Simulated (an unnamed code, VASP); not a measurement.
# AgCl in two plane-wave programs, part 2 of 2

One calculation is typed for both programs; each brings its own data sets. How far apart do they land? The cell is taken from a series of runs on this material, whose earlier steps may have relaxed, scaled, displaced or heated it; both programs get it as it stands.

VASP 6.6.1 and the unnamed code.

So far: Set-up; VASP: zone-centre phonons, LDA.

### 3. The unnamed code: zone-centre phonons, LDA

Level of this step: the unnamed code beside VASP: Kohn-Sham DFT, plane waves, LDA (unnamed code).

The unnamed code runs on its PAW soft_1 files.

The same cell, functional (in two slightly different forms) and mesh now go to the unnamed code, which takes its cutoff from its data sets.

input.yaml reads:

```yaml
crystal:
  lattice:
    - [2.4765125079, 2.4765125079, 0.0]
    - [-2.4765125079, 2.4765125079, 0.0]
    - [0.0, 0.0, 31.138867113]
  atoms:
    - { symbol: Ag, position: [0.0, 0.0, 0.22859081] }
    - { symbol: Ag, position: [0.5, 0.5, 0.2780107932] }
    - { symbol: Cl, position: [0.5, 0.5, 0.1943477876] }
    - { symbol: Cl, position: [0.0, 0.0, 0.3122538156] }
  periodic: [true, true, false]
kpoints:
  mp_grid: { grid: [8, 8, 1] }
hamiltonian:
  xc: lda
  pseudopotentials: { kind: paw, paw: { folder: soft_1 }, xc_functional: pbe }
scf:
  occupations: { method: fixed }
output:
  eigenvalues: true
phonons:
  method: dfpt
  dielectric: false
  qmesh: [4, 4, 1]
  temperatures: { t_max: 1000, t_step: 50 }
  qpath:
    path: [[0.0, 0.0, 0.0], [0.0, 0.5, 0.0], [0.5, 0.5, 0.0], [0.0, 0.0, 0.0]]
    npoints: 10
```

The run is started by

```
dft run input.yaml --threads 8 --pin off --max-ram 16384MiB --backend cpu --events-out ev --progress --plain --runs-dir out
```

Numbers of over 12 decimals in the logs are rounded to 6 here.

The program printed:

```text
Warning: crystal.symmetry: narrowed to the stabiliser of the run's FFT grids — unitary ops 16 → 8. A phonons.method: dfpt run fills in the rows of the dynamical matrix that it does not solve by its symmetry operations, which is exact only for operations that map its FFT grids onto themselves: filled in by any other, the frequencies could depend on the order in which like atoms are typed, or, by more than the grids' own error, on where the crystal sits among the grids' points. Excluded: 8 operations. The run can therefore solve more perturbations, solve them on more k-points, or both, and cost more. [rest of the remark cut]
Engine: dft, aarch64-unknown-linux-gnu
Pseudopotentials: kind: paw
Pseudopotential: Ag, paw, valence charge 19, recommended cutoff 420 eV (normal), soft_1/Ag.paw
Pseudopotential: Cl, paw, valence charge 7, recommended cutoff 420 eV (normal), soft_1/Cl.paw
Functional definition: SPW92
  exchange = slater_x
  correlation = pw_c
Crystal: 4 atoms, lattice volume = 381.956 Å³
Basis set: ecut = 420 eV, 7429 PW (Γ), exchange–correlation on 48×48×432 points (8 copies of the dense FFT grid, shifted against one another)
Bands: 32, of which v1, the nominal top of the filled ones, is band 26 counted from 1 (25 counted from 0)
Symmetry: 16 space group operations
k-points: 15 of 64 (irreducible under 8 space group operations)
Non-local potential: Ag, projectors of the file, l = 0: 3, l = 1: 2, l = 2: 2, l = 3: 1
Non-local potential: Cl, projectors of the file, l = 0: 2, l = 1: 2, l = 2: 1
PAW form: soft (Blöchl's): semilocal exchange-correlation on the pseudo side does not see the compensation charge
PAW frozen core: Ag, regenerated for the run's functional, and the local potential with it (the file was generated under x = pbe(κ = 0.804, μ = 0.219515), c = pbe(β = 0.066725))
PAW frozen core: Cl, regenerated for the run's functional, and the local potential with it (the file was generated under x = pbe(κ = 0.804, μ = 0.219515), c = pbe(β = 0.066725))
PAW one-centre angular grid: Ag, 590 points (default); XC on 64 Gauss nodes
PAW one-centre angular grid: Cl, 110 points (default); XC on 64 Gauss nodes
Initial density: superposition of atomic densities (neutral atoms: chi_scale 0, normalization atom)
Initial wavefunctions: pseudopotential atomic-orbital guess
Functional: x = slater, c = lda
SCF iter   1: F=—  HF=-17006.233949 eV  |F-HF|=—  |Δ(HF+E_count)|=         —  Δρ=1.84e-2  dr2=2.29e0  ethr=3.10e-3  ⟨swp⟩=7.3  Hψ=2605  notcnv=0  defer=60
preconditioner: auto → Resta (q_TF=auto, 1.957 Å⁻¹)  ε∞=2.3  [insulator: Δε(μ)=0.967 eV  Ē_g=10.015 eV  n_scr=46 (ndim 8)  ℏωp=11.4 eV  f_vac=0.776  ε∞_Penn≈2.3  vacuum switching on, ρ_ref=7.3e-3 e/Å³]
SCF iter   2: F=—  HF=-17005.666314 eV  |F-HF|=—  |Δ(HF+E_count)|=   5.68e-1  Δρ=8.76e-3  dr2=2.17e-1  ethr=3.10e-3  ⟨swp⟩=4.7  Hψ=1304  notcnv=0  defer=59
SCF iter   3: F=—  HF=-17005.601271 eV  |F-HF|=—  |Δ(HF+E_count)|=   6.50e-2  Δρ=2.70e-3  dr2=2.36e-2  ethr=4.17e-4  ⟨swp⟩=4.3  Hψ=1189  notcnv=0  defer=60
SCF iter   4: F=—  HF=-17005.591809 eV  |F-HF|=—  |Δ(HF+E_count)|=   9.46e-3  Δρ=6.46e-4  dr2=1.06e-3  ethr=4.55e-5  ⟨swp⟩=3.1  Hψ=807  notcnv=0  defer=60
SCF iter   5: F=—  HF=-17005.591537 eV  |F-HF|=—  |Δ(HF+E_count)|=   2.73e-4  Δρ=1.28e-4  dr2=1.03e-4  ethr=2.03e-6  ⟨swp⟩=3.4  Hψ=1144  notcnv=0  defer=60
SCF iter   6: F=—  HF=-17005.591518 eV  |F-HF|=—  |Δ(HF+E_count)|=   1.91e-5  Δρ=4.94e-5  dr2=9.12e-6  ethr=1.98e-7  ⟨swp⟩=2.9  Hψ=917  notcnv=0  defer=60
SCF iter   7: F=—  HF=-17005.591514 eV  |F-HF|=—  |Δ(HF+E_count)|=   3.66e-6  Δρ=1.19e-5  dr2=6.58e-7  ethr=1.75e-8  ⟨swp⟩=3.5  Hψ=1029  notcnv=0  defer=60
SCF iter   8: F=—  HF=-17005.591635 eV  |F-HF|=—  |Δ(HF+E_count)|=   1.21e-4  Δρ=2.96e-6  dr2=4.57e-8  ethr=1.27e-9  ⟨swp⟩=3.1  Hψ=950  notcnv=0  defer=60
SCF iter   9: F=—  HF=-17005.591635 eV  |F-HF|=—  |Δ(HF+E_count)|=   3.69e-8  Δρ=1.05e-6  dr2=3.63e-9  ethr=8.80e-11  ⟨swp⟩=3.3  Hψ=1011  notcnv=0  defer=60
SCF iter  10: F=—  HF=-17005.591635 eV  |F-HF|=—  |Δ(HF+E_count)|=  4.84e-10  Δρ=2.44e-7  dr2=1.85e-10  ethr=6.98e-12  ⟨swp⟩=3.3  Hψ=999  notcnv=0  defer=60
SCF iter  11: F=-17005.591635 eV  HF=-17005.591635 eV  |F-HF|=1.46e-11  |Δ(HF+E_count)|=  1.16e-10  Δρ=1.76e-8  dr2=1.04e-12  ethr=1.00e-12  ⟨swp⟩=29.3  Hψ=5868  notcnv=0
SCF 1 converged in 11 iterations: F = -17005.591635 eV  dr2 = 1.04e-12
  greatest PAW one-centre occupation: 1.001 electrons in one spin orbital (limit 2), on the Ag atom at site 1 (counted from 0), in its partial waves of l = 0
NSCF: frozen V_eff on 15 k-points
NSCF: frozen V_eff on 21 k-points
DFPT response loops at q = (0, 0, 0) (fractional): preconditioner auto → none (the input reference at scf.mixing.eps_inf says where Resta's filter doesn't serve); β = 0.50; Broyden in place of MSR1
NSCF: frozen V_eff on 128 k-points
DFPT response loops at q = (0, 0.25, 0) (fractional): mixed as the last ones told, above
NSCF: frozen V_eff on 68 k-points
DFPT response loops at q = (0, -0.5, 0) (fractional): mixed as the last ones told, above
NSCF: frozen V_eff on 72 k-points
DFPT response loops at q = (0.25, 0.25, 0) (fractional): mixed as the last ones told, above
NSCF: frozen V_eff on 128 k-points
DFPT response loops at q = (0.25, -0.5, 0) (fractional): mixed as the last ones told, above
NSCF: frozen V_eff on 42 k-points
DFPT response loops at q = (-0.5, -0.5, 0) (fractional): mixed as the last ones told, above
SCF converged after 11 iterations
Free energy (F): -17005.591635 eV
Harris-Foulkes:  -17005.591635 eV  (|F-HF|=1.46e-11)
Internal energy: -17005.591635 eV  (E = F + TS)
E sigma→0 (E₀):  -17005.591635 eV
Fermi energy:    -6.833550 eV
--- Per-component energies (eV) ---
  E_band       = -1498.481042
  E_kinetic    = 1242.937304
  E_local      = -132190.629702  (includes V_loc(G=0)·N_el)
  E_nonlocal   = 147.529789
  E_hartree    = 65474.811828
  E_xc         = -526.121127
  E_vxc        = -630.894690  (∫ρ·V_xc dr)
  E_paw        = -8901.008094  (= ΣΔE_a)
  E_vpaw       = -1017.048426  (= ΣTr[D̂ρ^β])
  E_aug_tail   = 0.000938  (compensation charges beyond the density's cutoff)
  E_ewald      = 57745.056830
  E_core_change = 1.830600  (= ΣΔE_core)
  E_smearing   = -0.000000  (= −TS)
  E_closure    = 0.000000  (closes the sum)
  Σ components = -17005.591635   (vs F -17005.591635, Δ=0.00e0)
--- Band table (eV; the first three rows and the last of 15) ---
  k-point 0: bands = [... 22 lower, -8.5960, -7.2037, -7.0934, -7.0934, -5.4491, -3.1140, -0.5680 (-0.5682°), -0.3190 (-0.3241°), ... 2 higher]
  k-point 1: bands = [... 22 lower, -7.8390, -7.4785, -7.2616, -7.1401, -5.1216, -2.5100, -0.2752 (-0.2762°), -0.2239 (-0.2266°), ... 2 higher]
  k-point 2: bands = [... 22 lower, -8.1687, -7.4611, -7.2083, -7.1790, -4.4962, -1.2717, -0.5375 (-0.5375°), 0.2314 (0.2302°), ... 2 higher]
  k-point 14: bands = [... 22 lower, -7.2275, -7.2275, -7.1486, -7.1486, -3.4569, -3.4569, -1.1762, -1.1762, ... 2 higher]
  ° read free of the cell's end (the report's vacuum.weakly_bound_levels)
--- Phonons (Γ-DFPT): 8 representative perturbations + reference (Σ response iterations 38) ---
  ASR residual: 1.436e-5 → 0.000e0 eV/Å²; symmetrization residual: 6.591e-6 eV/Å²
  The last average, over the group as it would stand without the narrowing to the FFT grids, took up to 2.477e-6 eV/Å² of the zone centre's force constants
  ASR residual per site (eV/Å²): 1.18e-5 9.71e-6 1.35e-5 1.44e-5
  Γ frequencies (cm⁻¹): 0.00 0.00 0.00 39.77 39.77 82.06 90.79 90.79 134.94 134.94 194.85 209.60
--- Phonons (arbitrary-q DFPT): 6 irreducible q on the 4×4×1 mesh ---
  q = [0.0000, 0.0000, 0.0000] (star 1, of the zone-centre solve; hermiticity 2.83e-6, symmetrization 5.10e-12, taken by the last average 5.32e-7): -0.00 -0.00 0.00 39.77 39.77 82.06 90.79 90.79 134.94 134.94 194.85 209.60
  q = [0.0000, 0.2500, 0.0000] (star 4, 8 solved perturbations in 416 linear systems a pass and spin channel, the states on 64 of 64 k-point pairs; hermiticity 3.44e-6, symmetrization 4.62e-10, taken by the last average 9.10e-7): -21.21 -20.63 19.68 51.52 58.60 63.21 70.73 109.97 168.09 181.46 201.46 207.97
  q = [0.0000, -0.5000, 0.0000] (star 2, 8 solved perturbations in 236 linear systems a pass and spin channel, the states on 34 of 64 k-point pairs; hermiticity 1.01e-5, symmetrization 6.15e-9, taken by the last average 1.14e-6): -73.40 -73.40 45.60 45.60 52.35 52.35 74.49 74.49 198.02 198.02 212.21 212.21
  q = [0.2500, 0.2500, 0.0000] (star 4, 12 solved perturbations on 36 of 64 k-point pairs; hermiticity 5.35e-6, symmetrization 5.25e-10, taken by the last average 1.13e-6): 29.98 31.90 54.88 59.44 62.61 70.39 138.35 152.54 165.08 168.13 189.57 203.54
  q = [0.2500, -0.5000, 0.0000] (star 4, 8 solved perturbations in 416 linear systems a pass and spin channel, the states on 64 of 64 k-point pairs; hermiticity 5.07e-6, symmetrization 1.37e-8, taken by the last average 8.80e-7): 40.13 40.13 49.20 49.20 67.47 67.47 129.59 129.59 186.25 186.25 202.45 202.45
  q = [-0.5000, -0.5000, 0.0000] (star 1, 8 solved perturbations in 144 linear systems a pass and spin channel, the states on 21 of 64 k-point pairs; hermiticity 5.42e-6, symmetrization 2.28e-9, taken by the last average 2.42e-6): 35.04 35.04 56.69 56.69 64.22 64.22 170.70 170.70 175.47 175.47 195.61 195.61
  sum rule: each row above includes the acoustic sum rule's correction from the zone centre's row sums; it moved no ω² by more than (0.33 cm⁻¹)²
  mesh force constants: q→R imaginary residual 4.36e-18; ASR residual 1.436e-5 → 0.000e0 eV/Å²; symmetrization residual 8.882e-16 eV/Å²
  interpolated dispersion: 31 rows × 12 modes
  density of states and harmonic sums: on the 20×20×1 q-mesh, interpolated from the force constants of a 4×4×1 supercell (no non-analytic term)
  largest difference from the sums on the solved wave vectors: F 1.56e-1 eV, S 1.97e-4 and C_V 4.24e-5 eV/K
  zero-point energy: 0.077753 eV/cell   skipped modes (ω ≤ 0): 35, of them read as no rigid motion or as one in doubt: 32 (4.500e-1 modes/cell left out, lowest -73.40 cm⁻¹)   left out of the sums: 3.81e-2 of the cell's modes: C_V's classical limit lies that fraction below 3 k_B per atom; for a crystal, a wire or a layer, F and S can be off by more, and a phonons.interpolated_qmesh denser along its periods is the remedy for the sampling
```

Wall time 6.1 min (8 threads of Arm Neoverse V1, shared host); peak memory 2.3 GiB.

### 4. Side by side

Known differences besides the potentials themselves: fixed occupations in the unnamed code, narrow Gaussian smearing in VASP; the unnamed code cuts the interaction across the vacuum, VASP repeats the sheet without a dipole correction; VASP's run holds the zone centre alone; the data sets hold 52 valence electrons in the unnamed code (on its PAW soft_1 files) and 36 in VASP; the cutoff is 420 eV in the unnamed code and 500 eV in VASP; VASP's log shows a relativistic correction to its local exchange, the unnamed code's none. Total energies have different zeros and are not compared.

Both answers:

```tsv
quantity	unnamed code	VASP	difference
optical mode 1 to 2 (cm⁻¹)	39.8	40.0	-0.2
optical mode 3 (cm⁻¹)	82.1	82.4	-0.46 %
optical mode 4 to 5 (cm⁻¹)	90.8	90.9	-0.08 %
optical mode 6 to 7 (cm⁻¹)	134.9	134.4	+0.40 %
optical mode 8 (cm⁻¹)	194.8	194.1	+0.37 %
optical mode 9 (cm⁻¹)	209.6	209.2	+0.20 %
```

Modes are paired by rising frequency, not by their patterns, so a pair may set unlike modes beside each other; they are those without the splitting of longitudinal modes. Where the cell holds vacuum, a pressure given here is an average over it and none of the material.

### 5. Results

```json
{"r.m.s. difference of the optical zone-centre modes, each program's sorted by frequency (zone-centre phonons, LDA)": "0.41 cm⁻¹"}
```

In words: The r.m.s. difference of the optical zone-centre modes, each program's sorted by frequency is 0.41 cm⁻¹ (zone-centre phonons, LDA). The data sets hold unlike numbers of valence electrons (52 in the unnamed code and 36 in VASP), so part of the differences may come from the potentials. Such differences can come from data sets, numerical settings and the points named under the comparisons, not from the functional's error against experiment.

[Lines on the potential files, build, host, timing and source positions are cut from VASP's logs without a mark.]

[Logs are printed without paths, hosts, clocks, repeated set-up lines and the standing remarks that a program may print on its own settings, such as how far it seeks lower states.]

[Hosts, paths, dates, database ids (printed as entryN), source tags and the programs' standing remarks are cut or masked in the printed files.]

[VASP runs that did not converge can be left out without a line of their own.]
